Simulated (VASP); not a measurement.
```
CELL_PARAMETERS angstrom
      0.00000     2.98277     2.98277
      2.98277     0.00000     2.98277
      2.98277     2.98277     0.00000
ATOMIC_POSITIONS crystal
  Eu 0.00000 0.00000 0.00000
  S  0.50000 0.50000 0.50000
```

Level of theory: r2SCAN meta-GGA, VASP's PBE PAW potentials (set 64) (plane waves; VASP). Settings: 520 eV cut-off, 8×8×8 Γ-centred mesh, Gaussian smearing of 0.050 eV, potentials Eu_2 S.

The 4f electrons are frozen in the core of the lanthanide potential, so 4f levels, which can set the real gap, and their magnetism are missing.

Give the stress tensor in GPa (positive for a compressed cell).

```
-3.23   0.00   0.00
 0.00  -3.23   0.00
 0.00   0.00  -3.23
```
The pressure is its mean diagonal, -3.23 GPa.

The compound is EuS in the rock salt structure. This cell is one point of a volume scan, at 1.06 of the reference volume.
